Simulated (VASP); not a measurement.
Calculation: PBE GGA, VASP's PBE PAW potentials (set 64) (plane waves; VASP).

VASP ran on this input.

POSCAR:
```
MnSb
1
    2.0650000000    -3.5766850000     0.0000000000
    2.0650000000     3.5766850000     0.0000000000
    0.0000000000     0.0000000000     5.7900000000
Mn Sb
2 2
Direct
  0.0000000000   0.0000000000   0.5000000000
  0.0000000000   0.0000000000   0.0000000000
  0.3333330000   0.6666670000   0.2500000000
  0.6666670000   0.3333330000   0.7500000000
```

### INCAR
```
ALGO=Normal
EDIFF=1E-6
ENCUT=550
GGA=PE
ISIF=2
ISMEAR=1
ISPIN=2
LASPH=.TRUE.
LCHARG=.FALSE.
LMAXMIX=4
LORBIT=10
LREAL=.FALSE.
LWAVE=.FALSE.
MAGMOM=3.6 3.6 0.0 0.0
NELM=100
PREC=Accurate
SIGMA=0.1
SYSTEM=MnSb
```

File KPOINTS:
```
Automatic
0
gamma
  8 8 5
```

POTCAR, in this order: Mn_pv Sb (PBE.64 set). Program: vasp_std.

Output of the run:

OUTCAR:
```
 ion  position               nearest neighbor table
   1  0.000  0.000  0.500-   3 2.79   4 2.79   4 2.79   3 2.79   4 2.79   3 2.79   2 2.90   2 2.90
  LATTYP: Found a hexagonal cell.
 ALAT       =     4.1300000713
 C/A-ratio  =     1.4019370218
 Subroutine PRICEL returns:
 Original cell was already a primitive cell.
 Subroutine GETGRP returns: Found 24 space group operations
The static configuration has the point symmetry D_3d.
 The point group associated with its full space group is D_6h.
The dynamic configuration has the point symmetry D_3d.
The overall configuration has the point symmetry D_3d.
 Subroutine INISYM returns: Found 24 space group operations
 Subroutine IBZKPT returns following result:
 Found     30 irreducible k-points:

 Following reciprocal coordinates:
            Coordinates               Weight
  0.000000  0.000000  0.000000      1.000000
  0.125000  0.000000  0.000000      6.000000
  0.250000  0.000000  0.000000      6.000000
  0.375000  0.000000  0.000000      6.000000
  0.500000  0.000000  0.000000      3.000000
  0.125000  0.125000  0.000000      6.000000
  0.250000  0.125000  0.000000     12.000000
...
```

File OSZICAR:
```
       N       E                     dE             d eps       ncg     rms          rms(c)
DAV:   1     0.312313719429E+03    0.31231E+03   -0.19571E+04  3504   0.142E+03
DAV:   2    -0.106555450126E+02   -0.32297E+03   -0.31195E+03  3206   0.383E+02
DAV:   3    -0.277719226430E+02   -0.17116E+02   -0.16562E+02  3728   0.947E+01
DAV:   4    -0.281841423070E+02   -0.41222E+00   -0.41073E+00  3484   0.139E+01
DAV:   5    -0.281919893038E+02   -0.78470E-02   -0.78460E-02  3598   0.233E+00    0.145E+01
DAV:   6    -0.295833666571E+02   -0.13914E+01   -0.31612E+01  3364   0.555E+01    0.206E+01
DAV:   7    -0.262151967241E+02    0.33682E+01   -0.12536E+01  3234   0.390E+01    0.594E+00
DAV:   8    -0.263238947355E+02   -0.10870E+00   -0.71652E-01  3322   0.466E+00    0.272E+00
DAV:   9    -0.263135432779E+02    0.10351E-01   -0.17771E-01  3322   0.353E+00    0.127E+00
DAV:  10    -0.263167769317E+02   -0.32337E-02   -0.15805E-02  3318   0.903E-01    0.756E-01
DAV:  11    -0.263177862986E+02   -0.10094E-02   -0.23380E-03  3628   0.415E-01    0.374E-01
DAV:  12    -0.263181022773E+02   -0.31598E-03   -0.12879E-03  3600   0.303E-01    0.133E-01
DAV:  13    -0.263181221834E+02   -0.19906E-04   -0.14192E-04  3402   0.839E-02    0.820E-02
DAV:  14    -0.263181357986E+02   -0.13615E-04   -0.66033E-05  3382   0.609E-02    0.296E-02
DAV:  15    -0.263181361142E+02   -0.31556E-06   -0.28725E-06  3092   0.161E-02
   1 F= -.26318136E+02 E0= -.26318080E+02  d E =-.169135E-03  mag=     6.7037
```

### OUTCAR
```
------------------------ aborting loop because EDIFF is reached ----------------------------------------
  FORCE on cell =-STRESS in cart. coord.  units (eV):
  Direction    XX          YY          ZZ          XY          YZ          ZX
  --------------------------------------------------------------------------------------
  Total       -1.1265359     -1.1265359     -2.0234870      0.0000000      0.0000000      0.0000000
  in kB      -21.1031020    -21.1031030    -37.9054528      0.0000000      0.0000000      0.0000000
  external PRESSURE =     -26.7038859 kB  Pullay stress =       0.0000000 kB
  volume of cell :       85.53
      direct lattice vectors                 reciprocal lattice vectors
     2.065000000 -3.576685000  0.000000000     0.242130751 -0.139794251  0.000000000
     2.065000000  3.576685000  0.000000000     0.242130751  0.139794251  0.000000000
     0.000000000  0.000000000  5.790000000     0.000000000  0.000000000  0.172711572
 POSITION                                       TOTAL-FORCE (eV/Angst)
 -----------------------------------------------------------------------------------
      0.00000      0.00000      2.89500        -0.000000     -0.000000     -0.000000
      0.00000      0.00000      0.00000        -0.000000      0.000000     -0.000000
      2.06500      1.19223      1.44750         0.000000     -0.000000      0.000000
      2.06500     -1.19223      4.34250        -0.000000      0.000000      0.000000
 -----------------------------------------------------------------------------------
    total drift:                               -0.000000     -0.000000      0.000000
  FREE ENERGIE OF THE ION-ELECTRON SYSTEM (eV)
  ---------------------------------------------------
  free  energy   TOTEN  =       -26.3181361142 eV

  energy  without entropy=      -26.3179669788  energy(sigma->0) =      -26.31807974

 total charge

# of ion       s       p       d       tot
------------------------------------------
    1        0.274   6.210   5.036  11.521
    2        0.274   6.210   5.036  11.521
    3        1.142   1.267   0.041   2.450
    4        1.142   1.267   0.041   2.450
--------------------------------------------------
tot          2.831  14.955  10.156  27.942

 magnetization (x)

# of ion       s       p       d       tot
------------------------------------------
    1        0.037   0.027   3.330   3.394
    2        0.037   0.027   3.330   3.394
    3        0.012  -0.144   0.006  -0.126
    4        0.012  -0.144   0.006  -0.126
--------------------------------------------------
tot          0.098  -0.235   6.672   6.535
```
(Selected blocks of OUTCAR.)

OUTCAR:
```
 val. band max:        7.7267396427   @ k =   0.0000   0.0000   0.4000

 cond. band min:       7.7572351488   @ k =   0.2500   0.0000   0.4000


 Fermi energy:         7.7460841276

 spin component 1

 k-point     1 :       0.0000    0.0000    0.0000
  band No.  band energies     occupation
      1     -42.2026      1.00000
      2     -42.2026      1.00000
      3     -42.1953      1.00000
      4     -42.1953      1.00000
      5     -41.9718      1.00000
      6     -41.8938      1.00000
      7      -3.8261      1.00000
      8      -0.8406      1.00000
      9       2.0934      1.00000
     10       3.8764      1.00000
     11       3.8764      1.00000
     12       4.5163      1.00000
     13       4.8222      1.00000
     14       4.8222      1.00000
     15       5.1161      1.00000
     16       5.1161      1.00000
     17       5.8560      1.00000
     18       5.8560      1.00000
     19       7.2108      1.00000
     20       8.2805     -0.00000
     21       8.2805     -0.00000
     22      10.0614      0.00000
     23      10.0614      0.00000
     24      10.3681      0.00000
     25      10.8176      0.00000
     26      12.1674      0.00000

 k-point     2 :       0.1250    0.0000    0.0000
  band No.  band energies     occupation
      1     -42.2029      1.00000
      2     -42.2027      1.00000
      3     -42.1955      1.00000
      4     -42.1954      1.00000
      5     -41.9718      1.00000
      6     -41.8938      1.00000
      7      -3.6594      1.00000
      8      -0.8375      1.00000
      9       2.2891      1.00000
     10       3.8847      1.00000
     11       3.9240      1.00000
     12       4.4651      1.00000
     13       4.7369      1.00000
     14       4.7734      1.00000
     15       5.0230      1.00000
     16       5.1550      1.00000
     17       5.8249      1.00000
     18       5.8549      1.00000
     19       7.1340      1.00000
     20       7.1667      1.00000
...
```

The moments were started parallel, and other spin orders were not tried in this run. Unless said otherwise, spin-orbit coupling is left out, though it shifts the bands of the heavy elements here.

The compound is MnSb in the NiAs type structure. The cell was not relaxed at this level. The run is one of a series of settings (ENCUT = 550 against the base run), some of them coarse on purpose.
